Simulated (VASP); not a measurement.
All values below come from PBEsol GGA, VASP's PBE PAW potentials (set 64) (plane waves; VASP 6.6.1).

VASP input:

### INCAR
```
! general
SYSTEM   =  FeAl
PREC     =  Accurate
ENCUT    =  480
LREAL    =  F
LASPH    =  T

! electronic loop
EDIFF    =  1E-7
NELM     =  100
ALGO     =  Normal
LMAXMIX  =  4

! smearing
ISMEAR   =  1
SIGMA    =  0.1

! functional
GGA      =  PS

! ions
IBRION   =  2
NSW      =  40
ISIF     =  3
EDIFFG   =  -0.01
PSTRESS  =  150

! output
LWAVE    =  F
LCHARG   =  F
```

**KPOINTS**
```
Regular mesh
0
Gamma
 12 12 12
0 0 0
```

POSCAR:
```
FeAl
1.0
  2.7781099772   0.0000000000   0.0000000000
  0.0000000000   2.7781099772   0.0000000000
  0.0000000000   0.0000000000   2.7781099772
Al Fe
1 1
Direct
  0.5000000000   0.5000000000   0.5000000000
  0.0000000000   0.0000000000   0.0000000000
```

POTCAR, in this order: Al Fe (PBE.64 set). Program: vasp_std.

Problem. What does the run give for the energy per atom (σ→0) and band gap (on the k-mesh)?

Solution. 
```yaml
energy per atom (σ→0): -658.3 kJ/mol of atoms
band gap (on the k-mesh): none (metal, semimetal or under 0.01 eV)
```

### OSZICAR
```
...
DAV:   7    -0.137081163304E+02    0.33576E+01   -0.32180E+01  1707   0.832E+01    0.260E+00
DAV:   8    -0.136620218140E+02    0.46095E-01   -0.23598E-01  1750   0.644E+00    0.140E+00
DAV:   9    -0.136450713264E+02    0.16950E-01   -0.50687E-02  1856   0.337E+00    0.357E-01
DAV:  10    -0.136446503927E+02    0.42093E-03   -0.11482E-03  2064   0.515E-01    0.201E-01
DAV:  11    -0.136446131417E+02    0.37251E-04   -0.65484E-05  1679   0.107E-01    0.154E-02
DAV:  12    -0.136446132653E+02   -0.12365E-06   -0.14963E-06  1975   0.134E-02    0.443E-03
DAV:  13    -0.136446132065E+02    0.58763E-07   -0.12427E-07   895   0.492E-03
   1 F= -.11637236E+02 E0= -.11637362E+02  d E =-.116372E+02
```

The compound is FeAl in the CsCl type structure. It was relaxed first under an external pressure of 15 GPa. F and E0 in the last line of OSZICAR are enthalpies, with the PV term of that pressure; the energy per atom in the solution leaves this term out. The run is not spin-polarised, so no magnetic state was tried. The electron count is odd and the run is not spin-polarised, which forces a metal.
